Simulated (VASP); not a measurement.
An input for the unnamed code (written as the equivalent of a VASP run, and not itself run):

Unnamed-code input:
```yaml
crystal:
  lattice:
    - [5.7411200, 0.0000000, 0.0000000]
    - [0.0000000, 6.2216300, 0.0000000]
    - [0.0000000, 0.0000000, 2.9887600]
  atoms:
    - { symbol: Ge, position: [0.8342580, 0.3838720, -0.0051100] }
    - { symbol: Ge, position: [0.1770220, 0.6189170, -0.0139750] }
    - { symbol: Ge, position: [0.3250990, 0.1332780, 0.5103220] }
    - { symbol: Ge, position: [0.6666340, 0.8668080, 0.5029520] }
    - { symbol: Pt, position: [-0.0004990, -0.0055880, 0.0025920] }
    - { symbol: Pt, position: [0.4974860, 0.5027130, 0.5032200] }
kpoints:
  mp_grid: { grid: [3, 3, 6] }
hamiltonian:
  xc: lda
  pseudopotentials: { kind: paw }
scf:
  occupations: { method: fermi_dirac, width: 0.05 }
  max_iter: 100
output: { forces: true, stress: true, eigenvalues: true }
```

**Question.** Translate this input to VASP (INCAR, KPOINTS, POSCAR, choice of POTCAR).

**Answer.** Several could match; the one computed here: 
### POSCAR
```
Ge2Pt
5.741120
  1.0000000000   0.0000000000   0.0000000000
  0.0000000000   1.0836962126   0.0000000000
  0.0000000000   0.0000000000   0.5205883173
Ge Pt
4 2
Cart
  0.8342580000   0.4160006325  -0.0026602063
  0.1770220000   0.6707180088  -0.0072752217
  0.3250990000   0.1444328638   0.2656676712
  0.6666340000   0.9393565466   0.2618309353
 -0.0004990000  -0.0060556944   0.0013493649
  0.4974860000   0.5447881741   0.2619704530
```

### INCAR
```
# general
SYSTEM  = Ge2Pt
PREC    = Accurate
ENCUT   = 300
LREAL   = F   # projection in real space or not
LASPH   = T   # aspherical one-centre terms

# electronic loop
EDIFF   = 1E-6
NELM    = 100
ALGO    = Normal   # blocked Davidson
LMAXMIX = 6   # l cut-off of mixed one-centre charges

# smearing
ISMEAR  = -1
SIGMA   = 0.05   # width (eV)

# ions
ISIF    = 2   # forces and stress, cell fixed

# output
LWAVE   = F
LCHARG  = F
```

**KPOINTS**
```
Automatic mesh
0
Gamma
3 3 6
0 0 0
```

POTCAR, in this order: Ge_d Pt (LDA.64 set). Program: vasp_std.

What does not carry over: each code has its own PAW files, so the cut-off isn't converted (ENCUT is set for VASP's; basis.ecutwfc is left out, and the unnamed code then takes the one that its files recommend); the unnamed code stops its SCF on the density residual and VASP on the energy change (EDIFF); the unnamed code's lda is the Perdew-Wang form, while the LDA potentials of VASP carry Perdew-Zunger's.

The structure comes from a computed database's Ge2Pt entry (Pnnm); how it stands against other phases isn't given here. The cell was not relaxed at this level, atoms are displaced from their ideal sites. The k-mesh is coarse (spacing up to 0.36 per Å, 2π included), so the numbers may not be converged in it.
